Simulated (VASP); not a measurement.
# Re (P6_3/mmc) in VASP: further runs

One crystal, Re, is run at these levels: PBE; tasks: single point.

Everything below comes from runs of VASP 6.6.1. Logs are shortened: lines on timing, memory, paths and dates and some standing lists are left out, and cuts for length are marked.

## Step 1: Starting point

Symmetry: P6_3/mmc, No. 194, hexagonal system. Conventional cell: a = 2.710 Å, b = 2.710 Å, c = 4.550 Å, α = 90.00°, β = 90.00°, γ = 120.00°. Around Re (site symmetry -6m2) lie 12 Re at 2.71 to 2.76 Å.

The cell was built by a generator and needn't be a form met in nature.

## Step 2: Single point, PBE

File INCAR:

```
PREC = Accurate
ENCUT = 520
EDIFF = 1E-6
ISMEAR = -1
SIGMA = 0.1
LREAL = F
LASPH = T
NELM = 60
ALGO = Normal
ISIF = 2
LWAVE = F
LCHARG = F
GGA = PE
NBANDS = 14
```

File KPOINTS:

```
regular mesh
0
Gamma
  18 18 7
```

File POSCAR:

```
Re
1.0
    2.7100000000      0.0000000000      0.0000000000
   -1.3550000000      2.3469288443      0.0000000000
    0.0000000000      0.0000000000      4.5495562012
Re
2
Direct
    0.0000000000      0.0000000000      0.0000000000
    0.3333333333      0.6666666667      0.5000000000
```

Potentials or basis: VASP PAW PBE potentials, release 64 (Re).

Run with:

```bash
$ cat potpaw_PBE.64/Re/POTCAR > POTCAR
$ mpirun -np 1 vasp_std > vasp.out
```

OUTCAR:

```text
PREC = Accurate
   ENCUT = 520
   EDIFF = 1E-6
   ISMEAR = -1
   LREAL = F
   LASPH = T
   NELM = 60
   ISIF = 2
   GGA = PE

 ion  position               nearest neighbor table
   1  0.000  0.000  0.000-   2 2.76   2 2.76   2 2.76   2 2.76   2 2.76   2 2.76
   2  0.333  0.667  0.500-   1 2.76   1 2.76   1 2.76   1 2.76   1 2.76   1 2.76

  LATTYP: Found a hexagonal cell.
 ALAT       =     2.7100000000
 C/A-ratio  =     1.6788030263

  Lattice vectors:

 A1 = (   2.7100000000,   0.0000000000,   0.0000000000)
 A2 = (  -1.3550000000,   2.3469288443,   0.0000000000)
 A3 = (   0.0000000000,   0.0000000000,   4.5495562012)

Analysis of symmetry for initial positions (statically):
=====================================================================
 Subroutine PRICEL returns:
 Original cell was already a primitive cell.

 Routine SETGRP: Setting up the symmetry group for a
 hexagonal supercell.

 Subroutine GETGRP returns: Found 24 space group operations
 (whereof 12 operations were pure point group operations)
 out of a pool of 24 trial point group operations.

The static configuration has the point symmetry D_3h.
 The point group associated with its full space group is D_6h.

Analysis of symmetry for dynamics (positions and initial velocities):
=====================================================================
 Subroutine PRICEL returns:
 Original cell was already a primitive cell.

 Routine SETGRP: Setting up the symmetry group for a
 hexagonal supercell.

 Subroutine GETGRP returns: Found 24 space group operations
 (whereof 12 operations were pure point group operations)
 out of a pool of 24 trial point group operations.

The dynamic configuration has the point symmetry D_3h.
 The point group associated with its full space group is D_6h.

 Subroutine INISYM returns: Found 24 space group operations
 (whereof 12 operations are pure point group operations),
 and found     1 'primitive' translations

----------------------------------------------------------------------------------------

                                     Primitive cell

  volume of cell :      28.9360

  direct lattice vectors                    reciprocal lattice vectors
     2.710000000  0.000000000  0.000000000     0.369003690  0.213044380  0.000000000
    -1.355000000  2.346928844  0.000000000     0.000000000  0.426088760  0.000000000
     0.000000000  0.000000000  4.549556201     0.000000000  0.000000000  0.219801659

[... 86 lines left out ...]
   NSW    =      0    number of steps for IOM
   IBRION =     -1    ionic relax: 0-MD 1-quasi-New 2-CG
   NFREE  =      0    steps in history (QN), initial steepest desc. (CG)
   ISIF   =      2    stress and relaxation
   ISYM   =      2    0-nonsym 1-usesym 2-fastsym
   POTIM  = 0.5000    time-step for ionic-motion
   TEBEG  =    0.0;   TEEND  =   0.0 temperature during run
   PSTRESS=    0.0 pullay stress
   NELECT =      14.0000    total number of electrons
   NUPDOWN=      -1.0000    fix difference up-down
   EMIN   =  10.00;   EMAX   =-10.00  energy-range for DOS
   EFERMI =   0.00;   METHOD = LEGACY
   ISMEAR =    -1;   SIGMA  =   0.10  broadening in eV -4-tet -1-fermi 0-gaus
   EFERMI_NEDOS =   21; number of points for ismear=-14 and -15
   IALGO  =     38    algorithm
   IMIX   =      4    mixing-type and parameters
     AMIX     =   0.40;   BMIX     =  1.00
     AMIX_MAG =   1.60;   BMIX_MAG =  1.00
  volume/ion in A,a.u.               =      14.47        97.63
  Fermi-wavevector in a.u.,A,eV,Ry     =   1.285202  2.428680 22.473347  1.651744
  Thomas-Fermi vector in A             =   2.417350
   LORBIT       =      0    0 simple, 1 ext, 2 COOP (PROOUT), +10 PAW based schemes
   GGA     = PE    functional components
   LHFCALC =     F    Hartree Fock is set to
   AEXX    =    0.0000 exact exchange contribution
   IVDW    =     0    specifies the selected vdW correction
   LEPSILON=     F    determine dielectric tensor
   LRPA    =     F    only Hartree local field effects (RPA)
 non-spin polarized calculation
  energy-cutoff  :      520.00
  volume of cell :       28.94
 maximum number of plane-waves:       801
   NGX = 11   NGY = 11   NGZ = 17

 number of electron      14.0000000 magnetization

 Free energy of the ion-electron system (eV)
  ---------------------------------------------------
  ext. energy  EPLUGINS =         0.00000000
  ---------------------------------------------------
  free energy    TOTEN  =       -24.79482658 eV

  energy without entropy =      -24.74454408  energy(sigma->0) =      -24.76968533

 E-fermi :   8.1664     XC(G=0): -13.8236

 val. band max:        8.1587715142   @ k =   0.4444   0.1111   0.2857
 cond. band min:       8.1671364266   @ k =   0.3889   0.1667   0.2857
 fundamental gap:      0.0083649124
 Fermi energy:         8.1664424388

 k-point     1 :       0.0000    0.0000    0.0000
  band No.  band energies     occupation
      1      -1.8858      2.00000
      2       1.2870      2.00000
      3       6.0013      2.00000
      4       6.5436      2.00000
      5       6.5436      2.00000
      6       7.2916      1.99968
      7       7.2916      1.99968
      8       8.3193      0.35638
      9       8.6559      0.01486
     10       8.6559      0.01486
     11      11.5675      0.00000
     12      11.5675      0.00000
     13      17.8809      0.00000
     14      22.4943      0.00000
[... 377 lines left out ...]
      1       2.4287      2.00000
      2       2.5636      2.00000
      3       2.8087      2.00000
      4       5.9338      2.00000
      5       6.1087      2.00000
      6       6.5206      2.00000
      7       7.2460      1.99980
      8      11.3195      0.00000
      9      11.9781      0.00000
     10      12.1426      0.00000
     11      14.1445      0.00000
     12      17.0197      0.00000
     13      18.4082      0.00000
     14      19.8564      0.00000

 [... further k-points ...]
[... 5 lines left out ...]
  --------------------------------------------------------------------------------------
  -------------------------------------------------------------------------------------
  Total        3.6176505      3.6176505     -0.0463809     -0.0000000     -0.0000000     -0.0000000
  in kB      200.3082960    200.3082960     -2.5680998     -0.0000000     -0.0000000     -0.0000000
  external PRESSURE =     132.6828307 kB  Pullay stress =       0.0000000 kB

 VOLUME and BASIS-vectors are now :
 -----------------------------------------------------------------------------
  energy-cutoff  :      520.00
  volume of cell :       28.94
      direct lattice vectors                 reciprocal lattice vectors
     2.710000000  0.000000000  0.000000000     0.369003690  0.213044380  0.000000000
    -1.355000000  2.346928844  0.000000000     0.000000000  0.426088760  0.000000000
     0.000000000  0.000000000  4.549556201     0.000000000  0.000000000  0.219801659

 POSITION                                       TOTAL-FORCE (eV/Angst)
 -----------------------------------------------------------------------------------
      0.00000      0.00000      0.00000        -0.000000     -0.000000      0.000000
     -0.00000      1.56462      2.27478         0.000000      0.000000      0.000000
 -----------------------------------------------------------------------------------
    total drift:                                0.000000     -0.000000     -0.000000

  FREE ENERGIE OF THE ION-ELECTRON SYSTEM (eV)
  ---------------------------------------------------
  free  energy   TOTEN  =       -24.7948265770 eV

  energy  without entropy=      -24.7445440823  energy(sigma->0) =      -24.76968533
```

stdout:

```text
POSCAR found type information on POSCAR Re
 POSCAR found :  1 types and       2 ions
 scaLAPACK will be used
 LDA part: xc-table for (Slater+PW92), standard interpolation
 POSCAR, INCAR and KPOINTS ok, starting setup
 FFT: planning ... GRIDC
 FFT: planning ... GRID_SOFT
 FFT: planning ... GRID
 WAVECAR not read
 entering main loop
```

Wall time 38 s (1 thread of Intel Xeon Platinum 8375C at 2.90GHz (Ice Lake), shared host); peak memory 0.17 GiB.

What came out:

| Item | Value |
| --- | --- |
| Free energy | -24.7948 eV |
| Pressure | 13.3 GPa |
| Band gap on the k mesh | none (metal or under the smearing width) |

Stress tensor (GPa, compression positive):
```
20.03  0.00  0.00
 0.00 20.03  0.00
 0.00  0.00 -0.26
```

Levels at points of the mesh, in eV from the Fermi level:
```tsv
k point	band 4	band 5	band 6	band 7	band 8	band 9	band 10	band 11
(0.00, 0.00, 0.00)	-1.62	-1.62	-0.87	-0.87	0.15	0.49	0.49	3.40
(0.50, 0.00, 0.00)	-1.77	-1.73	-1.65	-0.95	4.18	4.35	4.80	6.19
```

The run has no spin-orbit coupling, so splittings on Re are missing.

## Step 3: Single point, PBE

File INCAR:

```
SYSTEM = Re
PREC     = Accurate       ! precision mode
ENCUT    = 520            ! plane-wave cutoff, eV
EDIFF    = 1E-6           ! SCF threshold, eV
ISMEAR   = -1             ! smearing method
SIGMA    = 0.1            ! smearing width, eV
LREAL    = .FALSE.        ! projectors in reciprocal space
LASPH    = .TRUE.         ! aspherical terms in the spheres
NELM     = 60             ! most SCF steps
ALGO     = Normal         ! electronic algorithm
ISIF     = 2              ! what is computed and relaxed
LWAVE    = .FALSE.        ! write WAVECAR
LCHARG   = .FALSE.        ! write CHGCAR
GGA      = PE             ! functional
NBANDS   = 14             ! bands
```

File KPOINTS:

```
regular mesh
0
G
  18 18 7
  0 0 0
```

POSCAR, as its differences from that of step 2:

```diff
@@ -4,3 +4,3 @@
    -1.3550000000      2.3469288443      0.0000000000
-    0.0000000000      0.0000000000      4.5495562012
+    0.0000000000      0.0000000000      4.5479277978
 Re
```

Potentials or basis: VASP PAW PBE potentials, release 64 (Re).

Run with:

```bash
$ cat potpaw_PBE.64/Re/POTCAR > POTCAR
$ mpirun -np 1 vasp_std > vasp.out
```

OUTCAR:

```text
SYSTEM = Re
   PREC = Accurate
   ENCUT = 520
   EDIFF = 1E-6
   ISMEAR = -1
   LREAL = .FALSE.
   LASPH = .TRUE.
   NELM = 60
   ISIF = 2
   GGA = PE

 ion  position               nearest neighbor table
   1  0.000  0.000  0.000-   2 2.76   2 2.76   2 2.76   2 2.76   2 2.76   2 2.76
   2  0.333  0.667  0.500-   1 2.76   1 2.76   1 2.76   1 2.76   1 2.76   1 2.76

  LATTYP: Found a hexagonal cell.
 ALAT       =     2.7100000000
 C/A-ratio  =     1.6782021394

  Lattice vectors:
[... 587 lines left out ...]
      7       7.2520      1.99979
      8      11.3261      0.00000
      9      11.9875      0.00000
     10      12.1479      0.00000
     11      14.1497      0.00000
     12      17.0257      0.00000
     13      18.4170      0.00000
     14      19.8611      0.00000

 [... further k-points ...]
[... 5 lines left out ...]
  --------------------------------------------------------------------------------------
  -------------------------------------------------------------------------------------
  Total        3.6324421      3.6324421     -0.0013424     -0.0000000      0.0000000     -0.0000000
  in kB      201.1993199    201.1993199     -0.0743554     -0.0000000      0.0000000     -0.0000000
  external PRESSURE =     134.1080948 kB  Pullay stress =       0.0000000 kB

 VOLUME and BASIS-vectors are now :
 -----------------------------------------------------------------------------
  energy-cutoff  :      520.00
  volume of cell :       28.93
      direct lattice vectors                 reciprocal lattice vectors
     2.710000000  0.000000000  0.000000000     0.369003690  0.213044380  0.000000000
    -1.355000000  2.346928844  0.000000000     0.000000000  0.426088760  0.000000000
     0.000000000  0.000000000  4.547927798     0.000000000  0.000000000  0.219880360

 POSITION                                       TOTAL-FORCE (eV/Angst)
 -----------------------------------------------------------------------------------
      0.00000      0.00000      0.00000        -0.000000      0.000000      0.000000
     -0.00000      1.56462      2.27396         0.000000      0.000000      0.000000
 -----------------------------------------------------------------------------------
    total drift:                                0.000000     -0.000000     -0.000000

  FREE ENERGIE OF THE ION-ELECTRON SYSTEM (eV)
  ---------------------------------------------------
  free  energy   TOTEN  =       -24.7948236643 eV

  energy  without entropy=      -24.7445909136  energy(sigma->0) =      -24.76970729
```

OSZICAR:

```text
N       E                     dE             d eps       ncg     rms          rms(c)
DAV:   1     0.230508434322E+02    0.23051E+02   -0.69122E+03  8288   0.124E+03
DAV:   2    -0.250907809729E+02   -0.48142E+02   -0.42507E+02  6712   0.283E+02
DAV:   3    -0.261540763682E+02   -0.10633E+01   -0.10332E+01  6512   0.449E+01
DAV:   4    -0.261646084263E+02   -0.10532E-01   -0.10524E-01  6322   0.297E+00
DAV:   5    -0.261648041262E+02   -0.19570E-03   -0.19567E-03  6494   0.711E-01    0.442E+01
DAV:   6    -0.251618787463E+02    0.10029E+01   -0.72166E-01  7170   0.238E+01    0.186E+01
DAV:   7    -0.248074980313E+02    0.35438E+00   -0.54213E-01  7216   0.199E+01    0.570E-01
DAV:   8    -0.247956497740E+02    0.11848E-01   -0.77435E-03  6858   0.856E-01    0.168E-01
DAV:   9    -0.247948050168E+02    0.84476E-03   -0.50103E-04  7862   0.259E-01    0.388E-02
DAV:  10    -0.247948222022E+02   -0.17185E-04   -0.40405E-05  6404   0.466E-02    0.154E-02
DAV:  11    -0.247948241581E+02   -0.19559E-05   -0.28122E-07  4152   0.234E-02    0.258E-03
DAV:  12    -0.247948236643E+02    0.49375E-06   -0.22009E-07  3332   0.111E-02
   1 F= -.24794824E+02 E0= -.24769707E+02  d E =-.502328E-01
```

It took 40 s on 1 thread of Intel Xeon Platinum 8375C at 2.90GHz (Ice Lake), shared host; peak memory 0.17 GiB.

What came out:

```yaml
Free_energy: -24.7948 eV
Pressure: 13.4 GPa
Band_gap_on_the_k_mesh: none (metal or under the smearing width)
```

Stress tensor (GPa, compression positive):
```
20.12  0.00  0.00
 0.00 20.12  0.00
 0.00  0.00 -0.01
```

Spin-orbit coupling is left out, which matters for the levels of Re.
